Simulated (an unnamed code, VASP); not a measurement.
## ZrB2 (ZrB2 strained to the junction's net): VASP beside the unnamed code

Wanted: the spread between two codes on one cell, functional and k mesh. The structure shown is the end of the unnamed-code relaxation below.

Main program and level: unnamed code; plane waves, with VASP 6.6.1 beside it; PBE with D3(BJ).

## (1) The starting structure

Symmetry: P6/mmm, No. 191, hexagonal system. The conventional cell has a = 3.120 Å, b = 3.120 Å, c = 3.526 Å, α = 90.00°, β = 90.00°, γ = 120.00°. Zr has 12 B at 2.52 Å nearest. Nearest to B lie 3 B at 1.80 Å and 6 Zr at 2.52 Å. Farther neighbours are not listed.

## (2) the unnamed code: relaxation, PBE with D3(BJ)

The unnamed code runs on its default PAW (the set named soft_2) files.

This run makes the geometry at which the two programs are then compared.

input.yaml reads:

```yaml
crystal:
  lattice:
    - [3.12, 0.0, 0.0]
    - [-1.56, 2.7019992598, 0.0]
    - [0.0, 0.0, 3.5968867925]
  atoms:
    - { symbol: Zr, position: [0.0, 0.0, 0.0] }
    - { symbol: B, position: [0.3333333333, 0.6666666667, 0.5] }
    - { symbol: B, position: [0.6666666667, 0.3333333333, 0.5] }
kpoints:
  mp_grid: { grid: [12, 12, 9] }
scf:
  occupations: { method: fermi_dirac, width: 0.1 }
  max_iter: 150
hamiltonian:
  xc: pbe
  dispersion: d3bj
relax:
  f_tol: 0.01
  max_steps: 40
  cell: { fix: [a, b, angles] }
```

The run is started by

```console
$ dft run input.yaml --threads 4 --pin off --max-ram 10240MiB --backend cpu --events-out ev --progress --plain --runs-dir out
```

Numbers of over 12 decimals in the logs are rounded to 6 here.

Log:

```text
Engine: dft, aarch64-unknown-linux-gnu
Pseudopotentials: kind: paw
Pseudopotential: Zr, paw, valence charge 12, recommended cutoff 420 eV (normal), Zr.paw
Pseudopotential: B, paw, valence charge 3, recommended cutoff 420 eV (normal), B.paw
Functional definition: PBE
  parameter kappa = 0.804
  parameter beta = 0.066725
  exchange = pbe_x(kappa = kappa, mu = beta*pi^2/3)
  correlation = pbe_c(beta = beta)
Crystal: 3 atoms, lattice volume = 30.323 Å³
Basis set: ecut = 420 eV, 565 PW (Γ), exchange–correlation on 48×48×50 points (8 copies of the dense FFT grid, shifted against one another)
Bands: 13, of which v1, the nominal top of the filled ones, is band 9 counted from 1 (8 counted from 0)
Symmetry: 24 space group operations
Space group: P6/mmm (ITA 191), of the structure as read, at distance tolerance 3.1e-5 Å
k-points: 95 of 1296
Non-local potential: Zr, projectors of the file, l = 0: 3, l = 1: 2, l = 2: 2, l = 3: 2
Non-local potential: B, projectors of the file, l = 0: 2, l = 1: 2, l = 2: 1
PAW form: soft (Blöchl's): semilocal exchange-correlation on the pseudo side does not see the compensation charge
PAW one-centre angular grid: Zr, 590 points (default); XC on 64 Gauss nodes
PAW one-centre angular grid: B, 110 points (default); XC on 64 Gauss nodes
Initial density: superposition of atomic densities (neutral atoms: chi_scale 0, normalization atom), corrected by the library's trained network
Initial wavefunctions: pseudopotential atomic-orbital guess
Functional: x = pbe(κ = 0.804, μ = 0.219515), c = pbe(β = 0.066725)
SCF iter   1: F=—  HF=-4499.886254 eV  |F-HF|=—  |Δ(HF+E_count)|=         —  Δρ=1.22e-3  dr2=2.23e-4  ethr=1.77e-3  ⟨swp⟩=4.8  Hψ=6018  notcnv=0
preconditioner: auto → none  [metal: Δε(μ)=0.057 eV  Ē_g=8.890 eV  σ=0.100 eV  W_gap=0.14  n_scr=8 (ndim 8)  ℏωp=21.3 eV  f_vac=0.000  D(μ)=0.24/eV (n_scr^D=0)  sad-step TF]
SCF iter   2: F=—  HF=-4499.886257 eV  |F-HF|=—  |Δ(HF+E_count)|=   3.38e-6  Δρ=6.91e-4  dr2=1.04e-4  ethr=1.24e-6  ⟨swp⟩=2.0  Hψ=2778  notcnv=0
SCF iter   3: F=—  HF=-4499.886279 eV  |F-HF|=—  |Δ(HF+E_count)|=   2.16e-5  Δρ=2.50e-4  dr2=1.56e-5  ethr=5.78e-7  ⟨swp⟩=2.4  Hψ=2010  notcnv=0
SCF iter   4: F=—  HF=-4499.886275 eV  |F-HF|=—  |Δ(HF+E_count)|=   3.93e-6  Δρ=8.36e-5  dr2=1.32e-6  ethr=8.66e-8  ⟨swp⟩=2.9  Hψ=2102  notcnv=0
iter 5 did not close the SCF: its close was put off for the readings that it lacked (scf_convergence_deferred on its scf_iter line)
SCF iter   5: F=-4499.886274 eV  HF=-4499.886274 eV  |F-HF|=7.24e-8  |Δ(HF+E_count)|=   4.49e-7  Δρ=1.99e-5  dr2=9.33e-8  ethr=7.33e-9  ⟨swp⟩=2.0  Hψ=2089  notcnv=0
SCF iter   6: F=-4499.886274 eV  HF=-4499.886274 eV  |F-HF|=4.61e-9  |Δ(HF+E_count)|=   3.41e-8  Δρ=4.91e-6  dr2=5.75e-9  ethr=5.19e-10  ⟨swp⟩=2.0  Hψ=4451  notcnv=0
SCF 1 converged in 6 iterations: F = -4499.886274 eV  dr2 = 5.75e-9
  greatest PAW one-centre occupation: 0.996 electrons in one spin orbital (limit 2), on the Zr atom at site 0 (counted from 0), in its partial waves of l = 0
relax step   1: F+E_penalty+E_count = -4499.88627432 eV  Δ(F+E_penalty+E_count) = +0.000e0 eV  max|allowed force component| = 4.934e-17 eV/Å  Δτ_max = 0.0000 Å  P = -1.610 GPa  Ω = 30.323 Å³  fix = [a, b, alpha, beta, gamma]  reactions: a +2.084, b +2.084 GPa  (6 SCF iters, dr2 threshold 1.00e-7 eV, accepted)
[...]
relax step   5: F+E_penalty+E_count = -4499.90346082 eV  Δ(F+E_penalty+E_count) = +7.155e-4 eV  max|allowed force component| = 1.727e-16 eV/Å  Δτ_max = 0.0000 Å  P = +3.027 GPa  Ω = 29.725 Å³  fix = [a, b, alpha, beta, gamma]  reactions: a +4.568, b +4.568 GPa  stress off target by 5.72e-2 GPa on what of the cell is left free  SCF on the basis re-selected at this cell (its energy is not comparable with the rows above)  (8 SCF iters)
[...]
relax step   6: F+E_penalty+E_count = -4499.90346635 eV  Δ(F+E_penalty+E_count) = -5.531e-6 eV  max|allowed force component| = 3.824e-16 eV/Å  Δτ_max = 0.0000 Å  P = +3.056 GPa  Ω = 29.721 Å³  energy of the carried Pulay correction = +4.889e-6 eV  fix = [a, b, alpha, beta, gamma]  reactions: a +4.585, b +4.585 GPa  (6 SCF iters, dr2 threshold 8.19e-9 eV, accepted)
[...]
relax step   7: F+E_penalty+E_count = -4499.90346338 eV  Δ(F+E_penalty+E_count) = +2.968e-6 eV  max|allowed force component| = 4.379e-16 eV/Å  Δτ_max = 0.0000 Å  P = +3.056 GPa  Ω = 29.721 Å³  fix = [a, b, alpha, beta, gamma]  reactions: a +4.585, b +4.585 GPa  stress off target by 1.29e-4 GPa on what of the cell is left free  SCF on the basis re-selected at this cell (its energy is not comparable with the rows above)  (7 SCF iters)
basis re-selected at this cell: Δ(F+E_penalty+E_count) = +2.968e-6 eV, ΔP = -0.000 GPa vs the last step (what re-selecting the basis moved, of the pressure what is left beyond the Pulay correction that the steps carried, after the strain that the cell walked since its last selection, with what the two solves' SCF thresholds leave and, on support functions, any second-order correction that the steps lacked; it is no m [...]
SCF converged after 7 iterations
Free energy (F): -4499.903463 eV
Harris-Foulkes:  -4499.903463 eV  (|F-HF|=9.09e-13)
Internal energy: -4499.895916 eV  (E = F + TS)
E sigma→0 (E₀):  -4499.899690 eV
Entropy (-TS):   -0.007548 eV (-2.516 meV/atom)
Fermi energy:    16.386552 eV
--- Per-component energies (eV) ---
  E_band       = -15.126383
  E_kinetic    = 438.535230
  E_local      = -539.737763  (includes V_loc(G=0)·N_el)
  E_nonlocal   = 100.856286
  E_hartree    = 171.725948
  E_xc         = -230.023090
  E_vxc        = -272.757753  (∫ρ·V_xc dr)
  E_paw        = -3111.076369  (= ΣΔE_a)
  E_vpaw       = -85.474292  (= ΣTr[D̂ρ^β])
  E_aug_tail   = 0.000018  (compensation charges beyond the density's cutoff)
  E_ewald      = -1328.964257
  E_disp       = -1.211919  (pairwise vdW)
  E_smearing   = -0.007548  (= −TS)
  E_closure    = 0.000000  (closes the sum)
  Σ components = -4499.903463   (vs F -4499.903463, Δ=0.00e0)
--- Forces (eV/Å), atoms counted from 1 ---
  atom   1  Zr    -0.00000000    -0.00000000     0.00000000
  atom   2  B      0.00000000     0.00000000     0.00000000
  atom   3  B     -0.00000000    -0.00000000     0.00000000
  max |Σ_I F_I| component: 3.70e-17 eV/Å
--- Stress (GPa, compression-positive) ---
        4.584545       0.000000       0.000000
       -0.000000       4.584545       0.000000
        0.000000       0.000000      -0.000129
  P = ⅓ Tr σ = 3.0563 GPa (30.563 kbar)
--- Relaxed structure (5 steps of the walk, 5 accepted, 2 SCFs on fresh bases) ---
  F+E_penalty+E_count = -4499.90346338 eV   max|allowed force component| = 4.379e-16 eV/Å   (the final SCF, on the basis selected at the relaxed cell)
  cell:  # Å, volume = 29.7215 Å³
    - [3.120000, 0, 0.0]
    - [-1.560000, 2.701999, 0.0]
    - [0.0, 0.0, 3.525580]
  atoms:
    - { symbol: Zr, position: [0, 0, 0.0] }
    - { symbol: B, position: [0.333333, 0.666667, 0.5] }
    - { symbol: B, position: [0.666667, 0.333333, 0.5] }
```

The job ended after 5 s (4 threads of Arm Neoverse V1, shared host; peak memory 0.36 GiB).

In the SCF lines HF is the Harris–Foulkes energy and dr2 the Hartree energy of the density residual, in eV; the loop may stop once dr2 is under the threshold and the program's other checks hold. Hψ counts applications of the Hamiltonian.

## (3) VASP: single point, PBE with D3(BJ)

The same cell, functional, mesh and smearing now go to VASP, with its own data sets.

Lines of VASP's logs that name or quote its potential files are left out.

INCAR reads:

```
SYSTEM = ZrB2
PREC = Accurate
ENCUT = 500
EDIFF = 1E-06
NELM = 120
ISMEAR = -1
SIGMA = 0.1
LREAL = .FALSE.
ALGO = Normal
GGA = PE
IVDW = 12
NBANDS = 15
LASPH = .TRUE.
LORBIT = 11
LWAVE = .FALSE.
LCHARG = .FALSE.
ISIF = 2
GGA_COMPAT = .FALSE.
```

POSCAR reads:

```
ZrB2
1.0
    3.1200000000      0.0000000000      0.0000000000
   -1.5600000000      2.7019992598      0.0000000000
    0.0000000000      0.0000000000      3.5255802150
Zr B
1 2
Direct
    0.0000000000      0.0000000000      0.0000000000
    0.3333333333      0.6666666667      0.5000000000
    0.6666666667      0.3333333333      0.5000000000
```

KPOINTS reads:

```
Automatic mesh
0
Gamma
12 12 9
0 0 0
```

PAW data sets: Zr_sv and B (PBE family, release 64).

The run is started by

```console
$ mpirun -np 1 vasp_std
```

Log:

```text
[banner, memory and clock lines left out]
running    1 mpi-ranks, on    1 nodes
 distrk:  each k-point on    1 cores,    1 groups
 distr:  one band on    1 cores,    1 groups

 POSCAR found type information on POSCAR ZrB
 POSCAR found :  2 types and       3 ions
 LDA part: xc-table for (Slater+PW92), standard interpolation
 POSCAR, INCAR and KPOINTS ok, starting setup
 FFT: planning ... GRIDC
 FFT: planning ... GRID_SOFT
 FFT: planning ... GRID
 WAVECAR not read
 entering main loop
       N       E                     dE             d eps       ncg     rms          rms(c)
DAV:   1     0.103690911637E+03    0.10369E+03   -0.95619E+03  2858   0.116E+03
DAV:   2    -0.234659610509E+02   -0.12716E+03   -0.12186E+03  3529   0.303E+02
DAV:   3    -0.276782925213E+02   -0.42123E+01   -0.41929E+01  4648   0.477E+01
DAV:   4    -0.277361794639E+02   -0.57887E-01   -0.57881E-01  3171   0.530E+00
DAV:   5    -0.277379057290E+02   -0.17263E-02   -0.17262E-02  4511   0.572E-01    0.229E+01
DAV:   6    -0.249888215344E+02    0.27491E+01   -0.64511E+00  3485   0.177E+01    0.937E+00
DAV:   7    -0.249473734352E+02    0.41448E-01   -0.74376E-01  4169   0.549E+00    0.338E+00
DAV:   8    -0.249512560956E+02   -0.38827E-02   -0.10872E-01  3449   0.284E+00    0.533E-01
DAV:   9    -0.249467548688E+02    0.45012E-02   -0.23232E-02  3642   0.119E+00    0.210E-01
DAV:  10    -0.249464355997E+02    0.31927E-03   -0.15116E-03  3336   0.371E-01    0.414E-02
DAV:  11    -0.249464439108E+02   -0.83111E-05   -0.72890E-05  4020   0.813E-02    0.118E-02
DAV:  12    -0.249464421399E+02    0.17709E-05   -0.31622E-06  3345   0.131E-02    0.489E-03
DAV:  13    -0.249464422025E+02   -0.62589E-07   -0.32646E-07  1670   0.554E-03
   1 F= -.26158033E+02 E0= -.26154261E+02  d E =-.754485E-02
```

Hardware: 1 MPI rank of Intel Xeon Platinum 8375C at 2.90GHz (Ice Lake), shared host.

OUTCAR, selected parts (step 3):

```text
ion  position               nearest neighbor table
   1  0.000  0.000  0.000-   2 2.52   3 2.52   2 2.52   3 2.52   2 2.52   2 2.52   3 2.52   3 2.52
                             3 2.52   3 2.52   2 2.52   2 2.52
   2  0.333  0.667  0.500-   3 1.80   3 1.80   3 1.80   1 2.52   1 2.52   1 2.52   1 2.52   1 2.52
                             1 2.52
   3  0.667  0.333  0.500-   2 1.80   2 1.80   2 1.80   1 2.52   1 2.52   1 2.52   1 2.52   1 2.52
                             1 2.52

  LATTYP: Found a hexagonal cell.
 ALAT       =     3.1200000000
 C/A-ratio  =     1.1299936587

 Subroutine GETGRP returns: Found 24 space group operations
 (whereof 24 operations were pure point group operations)

The static configuration has the point symmetry D_6h.

 Found     95 irreducible k-points:

   k-points           NKPTS =     95   k-points in BZ     NKDIM =     95   number of bands    NBANDS=     15

   dimension x,y,z NGX =    24 NGY =   24 NGZ =   28
   dimension x,y,z NGXF=    48 NGYF=   48 NGZF=   56

   ENCUT  =  500.0 eV  36.75 Ry    6.06 a.u.   5.69  5.69  6.43*2*pi/ulx,y,z

   NELECT =      18.0000    total number of electrons

 k-points in reciprocal lattice and weights: Automatic mesh
   0.00000000  0.00000000  0.00000000       0.001
   0.08333333  0.00000000  0.00000000       0.005
   0.16666667  0.00000000  0.00000000       0.005
   0.25000000  0.00000000  0.00000000       0.005
   0.33333333  0.00000000  0.00000000       0.005
   0.41666667  0.00000000  0.00000000       0.005
   0.50000000  0.00000000  0.00000000       0.002
   0.08333333  0.08333333  0.00000000       0.005
   0.16666667  0.08333333  0.00000000       0.009
[...]
0.33333333  0.25000000  0.44444444       0.019
   0.33333333  0.33333333  0.44444444       0.003

 average (electrostatic) potential at core
       1 -72.3182       2 -21.5283       3 -21.5283

 E-fermi :  10.9346

 k-point     1 :       0.0000    0.0000    0.0000
  band No.  band energies     occupation
    ...
      5      -2.0013      2.00000
      6       8.2038      2.00000
      7       8.3042      2.00000
      8       8.3042      2.00000
      9       8.4661      2.00000
     10      14.4691      0.00000
     11      14.4691      0.00000
     12      15.1384      0.00000
     13      15.1384      0.00000
     14      16.1910      0.00000
    ...

 k-point     2 :       0.0833    0.0000    0.0000
  band No.  band energies     occupation
    ...
      5      -1.8571      2.00000
      6       7.8907      2.00000
      7       8.3037      2.00000
      8       8.3081      2.00000
      9       8.3506      2.00000
     10      14.3467      0.00000
     11      14.3744      0.00000
     12      14.6592      0.00000
     13      14.6922      0.00000
     14      16.7798      0.00000
    ...

 k-point     3 :       0.1667    0.0000    0.0000
  band No.  band energies     occupation
    ...
      5      -1.4426      2.00000
      6       6.9111      2.00000
      7       7.9179      2.00000
      8       8.2837      2.00000
      9       8.6822      2.00000
     10      13.3776      0.00000
     11      14.1300      0.00000
     12      14.3303      0.00000
     13      15.0071      0.00000
     14      17.2871      0.00000
    ...

 Edisp (eV)   -1.21159

  Total       0.88283     0.88283     0.04679     0.00000     0.00000     0.00000
  in kB      47.59032    47.59032     2.52232     0.00000     0.00000     0.00000
  external pressure =       32.57 kB  Pullay stress =        0.00 kB

  energy-cutoff  :      500.00
  volume of cell :       29.72
      direct lattice vectors                 reciprocal lattice vectors
     3.120000000  0.000000000  0.000000000     0.320512821  0.185048163  0.000000000
    -1.560000000  2.701999260  0.000000000     0.000000000  0.370096326  0.000000000
     0.000000000  0.000000000  3.525580215     0.000000000  0.000000000  0.283641256

 POSITION                                       TOTAL-FORCE (eV/Angst)
 -----------------------------------------------------------------------------------
      0.00000      0.00000      0.00000        -0.000000      0.000000      0.000000
     -0.00000      1.80133      1.76279        -0.000000      0.000000     -0.000000
      1.56000      0.90067      1.76279         0.000000     -0.000000      0.000000
 -----------------------------------------------------------------------------------
    total drift:                               -0.000000      0.000000     -0.000000

  FREE ENERGIE OF THE ION-ELECTRON SYSTEM (eV)
  ---------------------------------------------------
  free  energy   TOTEN  =       -26.1580332060 eV

  energy  without entropy=      -26.1504883540  energy(sigma->0) =      -26.15426078

 total charge
# of ion       s       p       d       tot
------------------------------------------
    1        2.175   6.038   1.812  10.025
    2        0.675   1.278   0.000   1.954
    3        0.675   1.278   0.000   1.954
--------------------------------------------------
tot          3.526   8.594   1.812  13.932

[... 3 further parts left out ...]
```

Dispersion corrections of this kind ignore metallic screening and tend to overbind metals.

## (4) Side by side

Known differences besides the potentials themselves: the cutoff is 420 eV in the unnamed code and 500 eV in VASP; the unnamed code's pressure holds a Pulay correction, VASP's none. Total energies have different zeros and are not compared.

The two programs side by side:

| quantity | unnamed code | VASP | difference |
| --- | --- | --- | --- |
| pressure (GPa) | 3.06 | 3.26 | -0.20 |

## (5) What came out

```json
{
 "difference in pressure (single point, PBE with D3(BJ))": "-0.20 GPa"
}
```

In words: The difference in pressure is -0.20 GPa (single point, PBE with D3(BJ)), within the 1 GPa picked in this series as the mark of a large difference. Such differences can come from data sets, numerical settings and the points named under the comparisons, not from the functional's error against experiment.

[Lines on the potential files, build, host, timing and source positions are cut from VASP's logs without a mark.]

[Logs are printed without paths, hosts, clocks, repeated set-up lines and the standing remarks that a program may print on its own settings, such as how far it seeks lower states.]

[Hosts, paths, dates, database ids (printed as entryN), source tags and the programs' standing remarks are cut or masked in the printed files.]

[VASP runs that did not converge can be left out without a line of their own.]
